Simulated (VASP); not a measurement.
These are LDA (Ceperley-Alder, Perdew-Zunger), VASP's LDA PAW potentials (set 64) (plane waves; VASP) values and carry that method's errors.

VASP ran on this input.

### POSCAR
```
Sr2Co(ClO)2
8.2277350
 -0.2480692438   0.2480692438   0.9364418032
  0.2480692438  -0.2480692438   0.9364418032
  0.2480692438   0.2480692438  -0.9364418032
Sr Co Cl O
2 1 2 2
Cart
 -0.0000000000   0.0000000000   0.7351068155
 -0.0000000000   0.0000000000   1.1377767909
  0.0000000000   0.0000000000   0.0000000000
  0.0000000000  -0.0000000000   1.5361391340
  0.0000000000  -0.0000000000   0.3367444724
  0.2480692438   0.0000000000   0.0000000000
  0.0000000000   0.2480692438   0.0000000000
```

### KPOINTS
```
Regular mesh
0
G
4 4 4
```

**INCAR**
```
! general
SYSTEM  = Sr2Co(ClO)2
PREC    = Accurate
ENCUT   = 400
LREAL   = .False.   ! projection in real space or not
LASPH   = .True.   ! aspherical one-centre terms

! electronic loop
EDIFF   = 1E-6   ! SCF stop (eV)
NELM    = 100
ALGO    = Normal
LMAXMIX = 4   ! l cut-off of mixed one-centre charges

! smearing
ISMEAR  = -1
SIGMA   = 0.05

! spin
ISPIN   = 2   ! spin-polarised

! ions
ISIF    = 2   ! forces and stress, cell fixed

! output
LWAVE   = .False.
LCHARG  = .False.
LORBIT  = 11
```

POTCAR, in this order: Sr_sv Co Cl O (LDA.64 set). Program: vasp_std. The INCAR's line for the spin-polarised start is left out here.

Output

**OSZICAR**
```
       N       E                     dE             d eps       ncg     rms          rms(c)
DAV:   1     0.432548112316E+03    0.43255E+03   -0.22445E+04  1828   0.124E+03
DAV:   2     0.359960541624E+01   -0.42895E+03   -0.41296E+03  2039   0.337E+02
DAV:   3    -0.469769125956E+02   -0.50577E+02   -0.49978E+02  2738   0.120E+02
DAV:   4    -0.488874420198E+02   -0.19105E+01   -0.19026E+01  2720   0.226E+01
DAV:   5    -0.489743653043E+02   -0.86923E-01   -0.86872E-01  2946   0.368E+00    0.280E+01
DAV:   6    -0.455469709305E+02    0.34274E+01   -0.56899E+01  2414   0.562E+01    0.308E+01
DAV:   7    -0.429550428041E+02    0.25919E+01   -0.21639E+01  2418   0.762E+01    0.157E+01
DAV:   8    -0.427416557277E+02    0.21339E+00   -0.37646E+00  2538   0.130E+01    0.664E+00
DAV:   9    -0.426351624559E+02    0.10649E+00   -0.65973E-01  2992   0.752E+00    0.162E+00
DAV:  10    -0.426436852816E+02   -0.85228E-02   -0.16271E-01  2544   0.322E+00    0.864E-01
DAV:  11    -0.426420781024E+02    0.16072E-02   -0.16494E-02  2656   0.788E-01    0.508E-01
DAV:  12    -0.426409432072E+02    0.11349E-02   -0.59015E-03  2592   0.586E-01    0.256E-01
DAV:  13    -0.426414148742E+02   -0.47167E-03   -0.15204E-03  2776   0.239E-01    0.201E-01
DAV:  14    -0.426410665062E+02    0.34837E-03   -0.39446E-04  3000   0.145E-01    0.876E-02
DAV:  15    -0.426410295632E+02    0.36943E-04   -0.43530E-04  2728   0.115E-01    0.519E-02
DAV:  16    -0.426410212795E+02    0.82837E-05   -0.65127E-05  2504   0.591E-02    0.207E-02
DAV:  17    -0.426410218550E+02   -0.57545E-06   -0.68168E-06  2072   0.152E-02
   1 F= -.42641022E+02 E0= -.42622174E+02  d E =-.376953E-01  mag=     2.3442
```

OUTCAR:
```
------------------------ aborting loop because EDIFF is reached ----------------------------------------
  FORCE on cell =-STRESS in cart. coord.  units (eV):
  Direction    XX          YY          ZZ          XY          YZ          ZX
  --------------------------------------------------------------------------------------
  Total       -9.4724881     -9.4724881     -5.9901570      0.0000000      0.0000000     -0.0000000
  in kB     -118.2080720   -118.2080720    -74.7517345      0.0000000      0.0000000     -0.0000000
  external PRESSURE =    -103.7226262 kB  Pullay stress =       0.0000000 kB
  volume of cell :      128.39
      direct lattice vectors                 reciprocal lattice vectors
    -2.041048000  2.041048000  7.704795000     0.000000000  0.244972191  0.064894653
     2.041048000 -2.041048000  7.704795000     0.244972191  0.000000000  0.064894653
     2.041048000  2.041048000 -7.704795000     0.244972191  0.244972191  0.000000000
 POSITION                                       TOTAL-FORCE (eV/Angst)
 -----------------------------------------------------------------------------------
      0.00000      0.00000      6.04826        -0.000000     -0.000000      0.318184
      0.00000      0.00000      9.36133         0.000000      0.000000     -0.318184
      0.00000      0.00000      0.00000         0.000000      0.000000      0.000000
      0.00000      0.00000     12.63895         0.000000      0.000000      0.143333
      0.00000      0.00000      2.77064         0.000000      0.000000     -0.143333
      2.04105      0.00000      0.00000         0.000000      0.000000      0.000000
      0.00000      2.04105      0.00000         0.000000      0.000000      0.000000
 -----------------------------------------------------------------------------------
    total drift:                               -0.000000      0.000000     -0.000000
  FREE ENERGIE OF THE ION-ELECTRON SYSTEM (eV)
  ---------------------------------------------------
  free  energy   TOTEN  =       -42.6410218550 eV

  energy  without entropy=      -42.6033265548  energy(sigma->0) =      -42.62217420

 total charge

# of ion       s       p       d       tot
------------------------------------------
    1        2.002   5.763   0.213   7.977
    2        2.002   5.763   0.213   7.977
    3        0.321   0.372   7.211   7.904
    4        1.590   3.522   0.000   5.112
    5        1.590   3.522   0.000   5.112
    6        1.564   3.403   0.000   4.967
    7        1.564   3.403   0.000   4.967
--------------------------------------------------
tot         10.632  25.748   7.637  44.017

 magnetization (x)

# of ion       s       p       d       tot
------------------------------------------
    1        0.000   0.000  -0.002  -0.002
    2        0.000   0.000  -0.002  -0.002
    3        0.033   0.012   1.987   2.032
    4        0.002   0.026   0.000   0.027
    5        0.002   0.026   0.000   0.027
    6        0.009   0.084   0.000   0.092
    7        0.009   0.084   0.000   0.092
--------------------------------------------------
tot          0.054   0.231   1.982   2.267
```
(Selected blocks of OUTCAR.)

At this cut-off the stress carries a Pulay error, which pulls relaxed volumes low. The run has a spin-polarised start. Other spin orders were not tried in this run.

The structure comes from a computed database's CoSr2Cl2O2 entry; how it stands against other phases isn't given here. The cell was not relaxed at this level. The k-mesh is coarse (spacing up to 0.54 per Å, 2π included), so the numbers may not be converged in it.
